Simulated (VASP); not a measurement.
# Tl2S (H1 sheet) in VASP: single point with PBE

Aim: the single point of Tl2S (H1 sheet) with PBE.

Program: VASP 6.6.1. These are calculated values, not measurements. Logs are shortened: lines on timing, memory, paths and dates and some standing lists are left out, and cuts for length are marked.

**1. The structure**

The cell holds a slab with vacuum, 3 atoms: a = 4.057 Å, b = 4.057 Å, c = 19.587 Å, α = 90.00°, β = 90.00°, γ = 120.00°.

**2. Single point, PBE**

INCAR reads:

```
  PREC = Accurate
  ENCUT = 520
  EDIFF = 1E-7
  ISMEAR = -1
  SIGMA = 0.03
  LREAL = False
  LASPH = True
  NELM = 100
  ALGO = Fast
  ISIF = 2
  LWAVE = False
  LCHARG = False
  LDIPOL = True
  IDIPOL = 3
  DIPOL = 0.5 0.5 0.500
  GGA = PE
  NBANDS = 23
```

KPOINTS reads:

```
regular mesh
0
Gamma
  12 12 1
```

POSCAR reads:

```
Tl2S
1.0
    4.0573544330      0.0000000000      0.0000000000
   -2.0286772165      3.5137720112      0.0000000000
    0.0000000000      0.0000000000     19.5873000000
S Tl
1 2
Direct
    0.0000000000      0.0000000000      0.5000000000
    0.3333333333      0.6666666667      0.5915713409
    0.3333333333      0.6666666667      0.4084286591
```

Potentials or basis: VASP PAW PBE potentials, release 64 (S, Tl_d).

Started as:

```
> cat potpaw_PBE.64/S/POTCAR potpaw_PBE.64/Tl_d/POTCAR > POTCAR
> mpirun -np 1 vasp_std > vasp.out
```

OUTCAR:

```text
PREC = Accurate
   ENCUT = 520
   EDIFF = 1E-7
   ISMEAR = -1
   LREAL = False
   LASPH = True
   NELM = 100
   ISIF = 2
   GGA = PE

 ion  position               nearest neighbor table
   1  0.000  0.000  0.500-   2 2.95   3 2.95   2 2.95   3 2.95   2 2.95   3 2.95
   2  0.333  0.667  0.592-   1 2.95   1 2.95   1 2.95   3 3.59
   3  0.333  0.667  0.408-   1 2.95   1 2.95   1 2.95   2 3.59

  LATTYP: Found a hexagonal cell.
 ALAT       =     4.0573544330
 C/A-ratio  =     4.8276038792

  Lattice vectors:

 A1 = (   4.0573544330,   0.0000000000,   0.0000000000)
 A2 = (  -2.0286772165,   3.5137720112,   0.0000000000)
 A3 = (   0.0000000000,   0.0000000000,  19.5873000000)

Analysis of symmetry for initial positions (statically):
=====================================================================
 Subroutine PRICEL returns:
 Original cell was already a primitive cell.

 Routine SETGRP: Setting up the symmetry group for a
 hexagonal supercell.

 Subroutine GETGRP returns: Found 12 space group operations
 (whereof 12 operations were pure point group operations)
 out of a pool of 24 trial point group operations.

The static configuration has the point symmetry D_3h.

Analysis of symmetry for dynamics (positions and initial velocities):
=====================================================================
 Subroutine PRICEL returns:
 Original cell was already a primitive cell.

 Routine SETGRP: Setting up the symmetry group for a
 hexagonal supercell.

 Subroutine GETGRP returns: Found 12 space group operations
 (whereof 12 operations were pure point group operations)
 out of a pool of 24 trial point group operations.

The dynamic configuration has the point symmetry D_3h.

 Subroutine INISYM returns: Found 12 space group operations
 (whereof 12 operations are pure point group operations),
 and found     1 'primitive' translations

----------------------------------------------------------------------------------------

                                     Primitive cell

  volume of cell :     279.2487

  direct lattice vectors                    reciprocal lattice vectors
     4.057354433  0.000000000  0.000000000     0.246466020  0.142297223  0.000000000
    -2.028677217  3.513772011  0.000000000     0.000000000  0.284594446  0.000000000
     0.000000000  0.000000000 19.587300000     0.000000000  0.000000000  0.051053489

  length of vectors
     4.057354433  4.057354433 19.587300000     0.284594446  0.284594446  0.051053489

  position of ions in fractional coordinates (direct lattice)
     0.000000000  0.000000000  0.500000000
     0.333333333  0.666666667  0.591571341
     0.333333333  0.666666667  0.408428659

  ion indices of the primitive-cell ions
   primitive index   ion index
                 1           1
                 2           2
                 3           3

----------------------------------------------------------------------------------------

 KPOINTS: regular mesh

Automatic generation of k-mesh.
 Grid dimensions read from file:
 generate k-points for:   12   12    1

 Generating k-lattice:

  Cartesian coordinates                     Fractional coordinates (reciprocal lattice)
     0.020538835  0.011858102  0.000000000     0.083333333 -0.000000000  0.000000000
     0.000000000  0.023716204  0.000000000     0.000000000  0.083333333  0.000000000
     0.000000000  0.000000000  0.051053489     0.000000000  0.000000000  1.000000000

  Length of vectors
     0.023716204  0.023716204  0.051053489

  Shift w.r.t. Gamma in fractional coordinates (k-lattice)
     0.000000000  0.000000000  0.000000000

 Subroutine IBZKPT returns following result:
 ===========================================

 Found     19 irreducible k-points:

 Following reciprocal coordinates:
            Coordinates               Weight
  0.000000  0.000000  0.000000      1.000000
  0.083333 -0.000000  0.000000      6.000000
  0.166667  0.000000  0.000000      6.000000
  0.250000  0.000000  0.000000      6.000000
  0.333333  0.000000  0.000000      6.000000
  0.416667  0.000000  0.000000      6.000000
[... 11 lines left out ...]
  0.333333  0.250000  0.000000     12.000000
  0.333333  0.333333  0.000000      2.000000
   k-points           NKPTS =     19   k-points in BZ     NKDIM =     19   number of bands    NBANDS=     23
   number of dos      NEDOS =    301   number of ions     NIONS =      3
   total plane-waves  NPLWV = 135000
   dimension x,y,z NGX =    30 NGY =   30 NGZ =  150
   dimension x,y,z NGXF=    60 NGYF=   60 NGZF=  300
   ions per type =               1   2
   NGX,Y,Z   is equivalent  to a cutoff of  12.29, 12.29, 12.73 a.u.
   NGXF,Y,Z  is equivalent  to a cutoff of  24.58, 24.58, 25.46 a.u.
 SYSTEM =  unknown system
   PREC   = accura    normal or accurate (medium, high low for compatibility)
   ISTART =      0    job   : 0-new  1-cont  2-samecut
   ICHARG =      2    charge: 1-file 2-atom 10-const
   ISPIN  =      1    spin polarized calculation?
   LNONCOLLINEAR =      F non collinear calculations
   LSORBIT =      F    spin-orbit coupling
   LASPH  =      T    aspherical Exc in radial PAW
   ENCUT  =  520.0 eV  38.22 Ry    6.18 a.u.   7.54  7.54 36.42*2*pi/ulx,y,z
   NELM   =    100;   NELMIN=  2; NELMDL= -5     # of ELM steps
   EDIFF  = 0.1E-06   stopping-criterion for ELM
   LREAL  =      F    real-space projection
   EDIFFG = 0.1E-05   stopping-criterion for IOM
   NSW    =      0    number of steps for IOM
   IBRION =     -1    ionic relax: 0-MD 1-quasi-New 2-CG
   NFREE  =      0    steps in history (QN), initial steepest desc. (CG)
   ISIF   =      2    stress and relaxation
   ISYM   =      2    0-nonsym 1-usesym 2-fastsym
   POTIM  = 0.5000    time-step for ionic-motion
   TEBEG  =    0.0;   TEEND  =   0.0 temperature during run
   PSTRESS=    0.0 pullay stress
   NELECT =      32.0000    total number of electrons
   NUPDOWN=      -1.0000    fix difference up-down
   EMIN   =  10.00;   EMAX   =-10.00  energy-range for DOS
   EFERMI =   0.00;   METHOD = LEGACY
   ISMEAR =    -1;   SIGMA  =   0.03  broadening in eV -4-tet -1-fermi 0-gaus
   EFERMI_NEDOS =   21; number of points for ismear=-14 and -15
   IALGO  =     68    algorithm
   IMIX   =      4    mixing-type and parameters
     AMIX     =   0.40;   BMIX     =  1.00
     AMIX_MAG =   1.60;   BMIX_MAG =  1.00
  volume/ion in A,a.u.               =      93.08       628.15
  Fermi-wavevector in a.u.,A,eV,Ry     =   0.795172  1.502657  8.602945  0.632299
  Thomas-Fermi vector in A             =   1.901448
   LORBIT       =      0    0 simple, 1 ext, 2 COOP (PROOUT), +10 PAW based schemes
   GGA     = PE    functional components
   LHFCALC =     F    Hartree Fock is set to
   AEXX    =    0.0000 exact exchange contribution
   IVDW    =     0    specifies the selected vdW correction
   LEPSILON=     F    determine dielectric tensor
   LRPA    =     F    only Hartree local field effects (RPA)
 non-spin polarized calculation
 RMM-DIIS sequential band-by-band and
  energy-cutoff  :      520.00
  volume of cell :      279.25
 maximum number of plane-waves:      7571
   NGX = 15   NGY = 15   NGZ = 73

 dipolmoment           0.000000      0.000000      0.000000 electrons x Angstroem

 number of electron      31.9999995 magnetization

 dipolmoment           0.000000      0.000000     -0.000000 electrons x Angstroem

 Free energy of the ion-electron system (eV)
  ---------------------------------------------------
  ext. energy  EPLUGINS =         0.00000000
  ---------------------------------------------------
  free energy    TOTEN  =        -9.54984719 eV

  energy without entropy =       -9.54984719  energy(sigma->0) =       -9.54984719

 E-fermi :  -1.2688     XC(G=0):  -3.6062

 val. band max:       -1.9270890410   @ k =   0.0833  -0.0000   0.0000
 cond. band min:      -0.0624333488   @ k =   0.5000   0.0000   0.0000
 fundamental gap:      1.8646556923
 Fermi energy:        -1.2687799572

 k-point     1 :       0.0000    0.0000    0.0000
  band No.  band energies     occupation
      1     -13.6319      2.00000
      2     -12.2277      2.00000
      3     -12.1865      2.00000
      4     -12.1865      2.00000
      5     -12.1527      2.00000
      6     -12.1527      2.00000
[... 15 lines left out ...]
     22       4.2199      0.00000
     23       4.2199      0.00000

 k-point     2 :       0.0833   -0.0000    0.0000
  band No.  band energies     occupation
      1     -13.6166      2.00000
      2     -12.2263      2.00000
      3     -12.1789      2.00000
      4     -12.1700      2.00000
      5     -12.1562      2.00000
      6     -12.1443      2.00000
[... 15 lines left out ...]
     22       3.7840      0.00000
     23       4.2893      0.00000

 k-point     3 :       0.1667    0.0000    0.0000
  band No.  band energies     occupation
      1     -13.5772      2.00000
      2     -12.2199      2.00000
      3     -12.1671      2.00000
      4     -12.1609      2.00000
      5     -12.1531      2.00000
      6     -12.1213      2.00000
[... 15 lines left out ...]
     22       4.2855      0.00000
     23       4.4510      0.00000

 k-point     4 :       0.2500    0.0000    0.0000
  band No.  band energies     occupation
      1     -13.5300      2.00000
      2     -12.2117      2.00000
      3     -12.1837      2.00000
      4     -12.1526      2.00000
      5     -12.1476      2.00000
      6     -12.0898      2.00000
[... 15 lines left out ...]
     22       3.7587      0.00000
     23       4.5989      0.00000

 k-point     5 :       0.3333    0.0000    0.0000
  band No.  band energies     occupation
      1     -13.4902      2.00000
      2     -12.2081      2.00000
      3     -12.2013      2.00000
      4     -12.1523      2.00000
      5     -12.1466      2.00000
      6     -12.0787      2.00000
[... 15 lines left out ...]
     22       3.7862      0.00000
     23       4.6695      0.00000

 k-point     6 :       0.4167    0.0000    0.0000
  band No.  band energies     occupation
      1     -13.4656      2.00000
      2     -12.2147      2.00000
      3     -12.2096      2.00000
      4     -12.1493      2.00000
      5     -12.1489      2.00000
      6     -12.0907      2.00000
[... 15 lines left out ...]
     22       4.3673      0.00000
     23       4.6756      0.00000

 k-point     7 :       0.5000    0.0000    0.0000
  band No.  band energies     occupation
      1     -13.4575      2.00000
      2     -12.2196      2.00000
      3     -12.2110      2.00000
      4     -12.1506      2.00000
      5     -12.1469      2.00000
      6     -12.0951      2.00000
[... 223 lines left out ...]
     22       3.7024      0.00000
     23       4.6431      0.00000

 k-point    16 :       0.4167    0.1667    0.0000
  band No.  band energies     occupation
      1     -13.4462      2.00000
      2     -12.1882      2.00000
      3     -12.1861      2.00000
      4     -12.1777      2.00000
      5     -12.1327      2.00000
      6     -12.0882      2.00000
[... 15 lines left out ...]
     22       3.4127      0.00000
     23       5.2571      0.00000

 k-point    17 :       0.2500    0.2500    0.0000
  band No.  band energies     occupation
      1     -13.4521      2.00000
      2     -12.1860      2.00000
      3     -12.1735      2.00000
      4     -12.1655      2.00000
      5     -12.1334      2.00000
      6     -12.0850      2.00000
[... 15 lines left out ...]
     22       3.8646      0.00000
     23       4.6111      0.00000

 k-point    18 :       0.3333    0.2500    0.0000
  band No.  band energies     occupation
      1     -13.4396      2.00000
      2     -12.1912      2.00000
      3     -12.1706      2.00000
      4     -12.1582      2.00000
      5     -12.1226      2.00000
      6     -12.0843      2.00000
[... 15 lines left out ...]
     22       3.4510      0.00000
     23       5.2897      0.00000

 k-point    19 :       0.3333    0.3333    0.0000
  band No.  band energies     occupation
      1     -13.4345      2.00000
      2     -12.1964      2.00000
      3     -12.1652      2.00000
      4     -12.1433      2.00000
      5     -12.1015      2.00000
      6     -12.0973      2.00000
[... 15 lines left out ...]
     22       3.2801      0.00000
     23       5.9298      0.00000

------------------------ aborting loop because EDIFF is reached ----------------------------------------

 vacuum level on the upper side and lower side of the slab       (xc-potential included)        -0.062        -0.062

  FORCE on cell =-STRESS in cart. coord.  units (eV):
  Direction    XX          YY          ZZ          XY          YZ          ZX
  --------------------------------------------------------------------------------------
  -------------------------------------------------------------------------------------
  Total       -0.0367207     -0.0367207     -0.0255116     -0.0000000      0.0000000      0.0000000
  in kB       -0.2106837     -0.2106837     -0.1463719     -0.0000000      0.0000000      0.0000000
  external PRESSURE =      -0.1892464 kB  Pullay stress =       0.0000000 kB

 VOLUME and BASIS-vectors are now :
 -----------------------------------------------------------------------------
  energy-cutoff  :      520.00
  volume of cell :      279.25
      direct lattice vectors                 reciprocal lattice vectors
     4.057354433  0.000000000  0.000000000     0.246466020  0.142297223  0.000000000
    -2.028677217  3.513772011  0.000000000     0.000000000  0.284594446  0.000000000
     0.000000000  0.000000000 19.587300000     0.000000000  0.000000000  0.051053489

 POSITION                                       TOTAL-FORCE (eV/Angst)
 -----------------------------------------------------------------------------------
      0.00000      0.00000      9.79365        -0.000000      0.000000      0.000000
     -0.00000      2.34251     11.58729         0.000000      0.000000      0.003621
     -0.00000      2.34251      8.00001         0.000000     -0.000000     -0.003621
 -----------------------------------------------------------------------------------
    total drift:                                0.000000     -0.000000     -0.000000

  FREE ENERGIE OF THE ION-ELECTRON SYSTEM (eV)
  ---------------------------------------------------
  free  energy   TOTEN  =        -9.5498471885 eV

  energy  without entropy=       -9.5498471884  energy(sigma->0) =       -9.54984719

 vacuum level on the upper side and lower side of the slab         2.630         2.630
```

Run time: 3.6 min. Hardware: 1 thread of Intel Xeon Platinum 8259CL at 2.50GHz (Skylake/Cascade Lake), shared host; peak memory 0.41 GiB.

What came out:

```
Free energy            : -9.5498 eV
Largest force          : 0.004 eV/Å
Band gap on the k mesh : 1.86 eV, indirect (least direct gap 1.96 eV)
```

Forces in eV/Å, atoms in the order of the input:
```
S    0.000  0.000  0.000
Tl   0.000  0.000  0.004
Tl   0.000  0.000 -0.004
```

Caveat: spin-orbit coupling is left out, which as a rule narrows the gap of such compounds by several tenths of an eV. As with any semilocal functional, this PBE gap is likely too small.
